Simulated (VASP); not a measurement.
# CaSnSe3 (R3m) in VASP: single point with PBEsol

Aim: the single point of CaSnSe3 with PBEsol.

Everything below comes from runs of VASP 6.6.1. Logs are shortened: lines on timing, memory, paths and dates and some standing lists are left out, and cuts for length are marked.

## 1. The cell of the first run

The structure is trigonal, space group R3m (No. 160). Conventional cell: a = 7.366 Å, b = 7.366 Å, c = 9.022 Å, α = 90.00°, β = 90.00°, γ = 120.00°. Ca (site symmetry 3m) has 9 Se at 3.05 to 3.76 Å and 1 Sn at 3.98 Å within 4.0 Å. Sn (site symmetry 3m) has 6 Se at 2.58 to 2.65 Å within 3.4 Å. Within 3.4 Å of Se (site symmetry m) lie 2 Sn at 2.58 to 2.65 Å and 1 Ca at 3.05 Å.

## 2. Single point, PBEsol (mode frozen in, largest shift 0.60 Å)

Input file INCAR:

```
PREC = Accurate
ENCUT = 520
EDIFF = 1E-7
ISMEAR = 1
SIGMA = 0.2
LREAL = False
LASPH = True
NELM = 100
ALGO = Normal
ISIF = 2
LWAVE = False
LCHARG = False
GGA = PS
NBANDS = 29
```

Input file KPOINTS:

```
Automatic mesh
0
Gamma
  8 8 8
```

Input file POSCAR:

```
CaSnSe3
1.0
    5.2086939713      0.0000000000      0.0000000000
    0.0000000000      5.2086939713      0.0000000000
    0.0000000000      0.0000000000      5.2086939713
Ca Sn Se
1 1 3
Direct
   -0.0665061460      0.0665061460      0.0665061460
    0.4928672128      0.5071327872      0.5071327872
    0.5226354808      0.4773645192      0.0007968320
    0.5226354808      0.0007968320      0.4773645192
   -0.0007968320      0.4773645192      0.4773645192
```

Potentials or basis: VASP PAW PBE potentials, release 64 (Ca_sv, Sn_d, Se).

The run is started by

```bash
$ cat potpaw_PBE.64/Ca_sv/POTCAR potpaw_PBE.64/Sn_d/POTCAR potpaw_PBE.64/Se/POTCAR > POTCAR
$ mpirun -np 1 vasp_std > vasp.out
```

OUTCAR:

```text
PREC = Accurate
   ENCUT = 520
   EDIFF = 1E-7
   ISMEAR = 1
   LREAL = False
   LASPH = True
   NELM = 100
   ISIF = 2
   GGA = PS

 ion  position               nearest neighbor table
   1  0.933  0.067  0.067-
   2  0.493  0.507  0.507-   3 2.58   4 2.58   5 2.58   3 2.65   5 2.65   4 2.65
   3  0.523  0.477  0.001-   2 2.58   2 2.65
   4  0.523  0.001  0.477-   2 2.58   2 2.65
   5  0.999  0.477  0.477-   2 2.58   2 2.65

  LATTYP: Found a simple cubic cell.
 ALAT       =     5.2086939713

  Lattice vectors:

 A1 = (   5.2086939713,   0.0000000000,   0.0000000000)
 A2 = (   0.0000000000,   5.2086939713,   0.0000000000)
 A3 = (   0.0000000000,   0.0000000000,   5.2086939713)

Analysis of symmetry for initial positions (statically):
=====================================================================
 Subroutine PRICEL returns:
 Original cell was already a primitive cell.

 Routine SETGRP: Setting up the symmetry group for a
 simple cubic supercell.

 Subroutine GETGRP returns: Found  6 space group operations
 (whereof  6 operations were pure point group operations)
 out of a pool of 48 trial point group operations.

The static configuration has the point symmetry C_3v.

Analysis of symmetry for dynamics (positions and initial velocities):
=====================================================================
 Subroutine PRICEL returns:
 Original cell was already a primitive cell.

 Routine SETGRP: Setting up the symmetry group for a
 simple cubic supercell.

 Subroutine GETGRP returns: Found  6 space group operations
 (whereof  6 operations were pure point group operations)
 out of a pool of 48 trial point group operations.

The dynamic configuration has the point symmetry C_3v.

 Subroutine INISYM returns: Found  6 space group operations
 (whereof  6 operations are pure point group operations),
 and found     1 'primitive' translations

----------------------------------------------------------------------------------------

                                     Primitive cell

  volume of cell :     141.3144

  direct lattice vectors                    reciprocal lattice vectors
     5.208693971  0.000000000  0.000000000     0.191986706  0.000000000  0.000000000
     0.000000000  5.208693971  0.000000000     0.000000000  0.191986706  0.000000000
     0.000000000  0.000000000  5.208693971     0.000000000  0.000000000  0.191986706

  length of vectors
     5.208693971  5.208693971  5.208693971     0.191986706  0.191986706  0.191986706

  position of ions in fractional coordinates (direct lattice)
     0.933493854  0.066506146  0.066506146
     0.492867213  0.507132787  0.507132787
     0.522635481  0.477364519  0.000796832
     0.522635481  0.000796832  0.477364519
     0.999203168  0.477364519  0.477364519

  ion indices of the primitive-cell ions
   primitive index   ion index
                 1           1
                 2           2
                 3           3
                 4           4
                 5           5

----------------------------------------------------------------------------------------

 KPOINTS: Automatic mesh

Automatic generation of k-mesh.
 Grid dimensions read from file:
 generate k-points for:    8    8    8

 Generating k-lattice:

  Cartesian coordinates                     Fractional coordinates (reciprocal lattice)
     0.023998338  0.000000000  0.000000000     0.125000000  0.000000000  0.000000000
     0.000000000  0.023998338  0.000000000     0.000000000  0.125000000  0.000000000
     0.000000000  0.000000000  0.023998338     0.000000000  0.000000000  0.125000000

  Length of vectors
     0.023998338  0.023998338  0.023998338

  Shift w.r.t. Gamma in fractional coordinates (k-lattice)
     0.000000000  0.000000000  0.000000000

 Subroutine IBZKPT returns following result:
 ===========================================

 Found     65 irreducible k-points:

 Following reciprocal coordinates:
            Coordinates               Weight
  0.000000  0.000000  0.000000      1.000000
  0.125000  0.000000  0.000000      6.000000
  0.250000  0.000000  0.000000      6.000000
  0.375000  0.000000  0.000000      6.000000
  0.500000  0.000000  0.000000      3.000000
  0.125000  0.125000  0.000000      6.000000
[... 16 lines left out ...]
 -0.125000  0.125000  0.125000      2.000000
  0.250000  0.125000  0.125000      6.000000
 [... further k-points ...]
   k-points           NKPTS =     65   k-points in BZ     NKDIM =     65   number of bands    NBANDS=     29
   number of dos      NEDOS =    301   number of ions     NIONS =      5
   total plane-waves  NPLWV =  64000
   dimension x,y,z NGX =    40 NGY =   40 NGZ =   40
   dimension x,y,z NGXF=    80 NGYF=   80 NGZF=   80
   ions per type =               1   1   3
   NGX,Y,Z   is equivalent  to a cutoff of  12.77, 12.77, 12.77 a.u.
   NGXF,Y,Z  is equivalent  to a cutoff of  25.53, 25.53, 25.53 a.u.
 SYSTEM =  unknown system
   PREC   = accura    normal or accurate (medium, high low for compatibility)
   ISTART =      0    job   : 0-new  1-cont  2-samecut
   ICHARG =      2    charge: 1-file 2-atom 10-const
   ISPIN  =      1    spin polarized calculation?
   LNONCOLLINEAR =      F non collinear calculations
   LSORBIT =      F    spin-orbit coupling
   LASPH  =      T    aspherical Exc in radial PAW
   ENCUT  =  520.0 eV  38.22 Ry    6.18 a.u.   9.68  9.68  9.68*2*pi/ulx,y,z
   NELM   =    100;   NELMIN=  2; NELMDL= -5     # of ELM steps
   EDIFF  = 0.1E-06   stopping-criterion for ELM
   LREAL  =      F    real-space projection
   EDIFFG = 0.1E-05   stopping-criterion for IOM
   NSW    =      0    number of steps for IOM
   IBRION =     -1    ionic relax: 0-MD 1-quasi-New 2-CG
   NFREE  =      0    steps in history (QN), initial steepest desc. (CG)
   ISIF   =      2    stress and relaxation
   ISYM   =      2    0-nonsym 1-usesym 2-fastsym
   POTIM  = 0.5000    time-step for ionic-motion
   TEBEG  =    0.0;   TEEND  =   0.0 temperature during run
   PSTRESS=    0.0 pullay stress
   NELECT =      42.0000    total number of electrons
   NUPDOWN=      -1.0000    fix difference up-down
   EMIN   =  10.00;   EMAX   =-10.00  energy-range for DOS
   EFERMI =   0.00;   METHOD = LEGACY
   ISMEAR =     1;   SIGMA  =   0.20  broadening in eV -4-tet -1-fermi 0-gaus
   EFERMI_NEDOS =   21; number of points for ismear=-14 and -15
   IALGO  =     38    algorithm
   IMIX   =      4    mixing-type and parameters
     AMIX     =   0.40;   BMIX     =  1.00
     AMIX_MAG =   1.60;   BMIX_MAG =  1.00
  volume/ion in A,a.u.               =      28.26       190.73
  Fermi-wavevector in a.u.,A,eV,Ry     =   1.092519  2.064562 16.239890  1.193598
  Thomas-Fermi vector in A             =   2.228786
   LORBIT       =      0    0 simple, 1 ext, 2 COOP (PROOUT), +10 PAW based schemes
   GGA     = PS    functional components
   LHFCALC =     F    Hartree Fock is set to
   AEXX    =    0.0000 exact exchange contribution
   IVDW    =     0    specifies the selected vdW correction
   LEPSILON=     F    determine dielectric tensor
   LRPA    =     F    only Hartree local field effects (RPA)
 non-spin polarized calculation
 Methfessel and Paxton  Order N= 1 SIGMA  =   0.20
  energy-cutoff  :      520.00
  volume of cell :      141.31
 maximum number of plane-waves:      3840
   NGX = 19   NGY = 19   NGZ = 19

 number of electron      42.0000010 magnetization

 Free energy of the ion-electron system (eV)
  ---------------------------------------------------
  ext. energy  EPLUGINS =         0.00000000
  ---------------------------------------------------
  free energy    TOTEN  =       -20.92443537 eV

  energy without entropy =      -20.91857719  energy(sigma->0) =      -20.92248264

 E-fermi :   3.2339     XC(G=0):  -9.0450

 val. band max:        3.2190969145   @ k =   0.3750   0.5000   0.3750
 cond. band min:       3.2433744743   @ k =  -0.3750   0.3750   0.1250
 fundamental gap:      0.0242775599
 Fermi energy:         3.2338625618

 k-point     1 :       0.0000    0.0000    0.0000
  band No.  band energies     occupation
      1     -38.0660      2.00000
      2     -19.1142      2.00000
      3     -19.1027      2.00000
      4     -19.1027      2.00000
      5     -18.3395      2.00000
      6     -18.3395      2.00000
[... 21 lines left out ...]
     28       6.9277     -0.00000
     29       9.1548      0.00000

 k-point     2 :       0.1250    0.0000    0.0000
  band No.  band energies     occupation
      1     -38.0660      2.00000
      2     -19.1144      2.00000
      3     -19.1030      2.00000
      4     -19.1026      2.00000
      5     -18.3395      2.00000
      6     -18.3373      2.00000
[... 21 lines left out ...]
     28       7.0768     -0.00000
     29       9.0262      0.00000

 k-point     3 :       0.2500    0.0000    0.0000
  band No.  band energies     occupation
      1     -38.0659      2.00000
      2     -19.1149      2.00000
      3     -19.1038      2.00000
      4     -19.1024      2.00000
      5     -18.3395      2.00000
      6     -18.3320      2.00000
[... 21 lines left out ...]
     28       7.3960      0.00000
     29       8.8452      0.00000

 k-point     4 :       0.3750    0.0000    0.0000
  band No.  band energies     occupation
      1     -38.0659      2.00000
      2     -19.1156      2.00000
      3     -19.1044      2.00000
      4     -19.1022      2.00000
      5     -18.3395      2.00000
      6     -18.3267      2.00000
[... 21 lines left out ...]
     28       7.6159      0.00000
     29       7.9149      0.00000

 k-point     5 :       0.5000    0.0000    0.0000
  band No.  band energies     occupation
      1     -38.0659      2.00000
      2     -19.1158      2.00000
      3     -19.1047      2.00000
      4     -19.1021      2.00000
      5     -18.3395      2.00000
      6     -18.3244      2.00000
[... 21 lines left out ...]
     28       7.6447      0.00000
     29       8.0871      0.00000
[... 510 lines left out ...]
     28       7.3819      0.00000
     29       7.7111      0.00000

 k-point    22 :       0.1250    0.1250    0.1250
  band No.  band energies     occupation
      1     -38.0659      2.00000
      2     -19.1147      2.00000
      3     -19.1031      2.00000
      4     -19.1031      2.00000
      5     -18.3362      2.00000
      6     -18.3362      2.00000
[... 21 lines left out ...]
     28       7.3517      0.00000
     29       8.9707      0.00000

 k-point    23 :      -0.1250    0.1250    0.1250
  band No.  band energies     occupation
      1     -38.0659      2.00000
      2     -19.1148      2.00000
      3     -19.1031      2.00000
      4     -19.1031      2.00000
      5     -18.3362      2.00000
      6     -18.3362      2.00000
[... 21 lines left out ...]
     28       7.3209      0.00000
     29       9.0520      0.00000

 k-point    24 :       0.2500    0.1250    0.1250
  band No.  band energies     occupation
      1     -38.0659      2.00000
      2     -19.1152      2.00000
      3     -19.1039      2.00000
      4     -19.1029      2.00000
      5     -18.3362      2.00000
      6     -18.3309      2.00000
[... 21 lines left out ...]
     28       7.4103      0.00000
     29       8.7755      0.00000

 [... further k-points ...]
[... 5 lines left out ...]
  --------------------------------------------------------------------------------------
  -------------------------------------------------------------------------------------
  Total        1.3820558      1.3820558      1.3820558     -0.3752130      0.3752130     -0.3752130
  in kB       15.6693012     15.6693012     15.6693012     -4.2540434      4.2540434     -4.2540434
  external PRESSURE =      15.6693012 kB  Pullay stress =       0.0000000 kB

 VOLUME and BASIS-vectors are now :
 -----------------------------------------------------------------------------
  energy-cutoff  :      520.00
  volume of cell :      141.31
      direct lattice vectors                 reciprocal lattice vectors
     5.208693971  0.000000000  0.000000000     0.191986706  0.000000000  0.000000000
     0.000000000  5.208693971  0.000000000     0.000000000  0.191986706  0.000000000
     0.000000000  0.000000000  5.208693971     0.000000000  0.000000000  0.191986706

 POSITION                                       TOTAL-FORCE (eV/Angst)
 -----------------------------------------------------------------------------------
      4.86228      0.34641      0.34641        -0.194927      0.194927      0.194927
      2.56719      2.64150      2.64150        -0.192044      0.192044      0.192044
      2.72225      2.48645      0.00415         0.200297     -0.200297      0.013622
      2.72225      0.00415      2.48645         0.200297      0.013622     -0.200297
      5.20454      2.48645      2.48645        -0.013622     -0.200297     -0.200297
 -----------------------------------------------------------------------------------
    total drift:                                0.000300     -0.000300     -0.000300

  FREE ENERGIE OF THE ION-ELECTRON SYSTEM (eV)
  ---------------------------------------------------
  free  energy   TOTEN  =       -20.9244353717 eV

  energy  without entropy=      -20.9185771858  energy(sigma->0) =      -20.92248264
```

Wall time 2.9 min (1 thread of Intel Xeon 6975P-C (Granite Rapids), shared host); peak memory 0.42 GiB.

What came out:

- Free energy: -20.9244 eV
- Pressure: 1.6 GPa
- Largest force: 0.338 eV/Å
- Band gap on the k mesh: zero (band 21 reaches 3.70 eV, above the bottom of band 22 at 2.54 eV)

Forces in eV/Å, atoms in the order of the input:
```
Ca  -0.195  0.195  0.195
Sn  -0.192  0.192  0.192
Se   0.200 -0.200  0.014
Se   0.200  0.014 -0.200
Se  -0.014 -0.200 -0.200
```

Stress tensor (GPa, compression positive):
```
 1.57 -0.43 -0.43
-0.43  1.57  0.43
-0.43  0.43  1.57
```

Caveat: the cell differs from its parent crystal (mode frozen in, largest shift 0.60 Å); the PAW data sets were made with another functional, which shifts forces and pressure a little; spin-orbit coupling is left out, which moves the levels of the heavy elements.
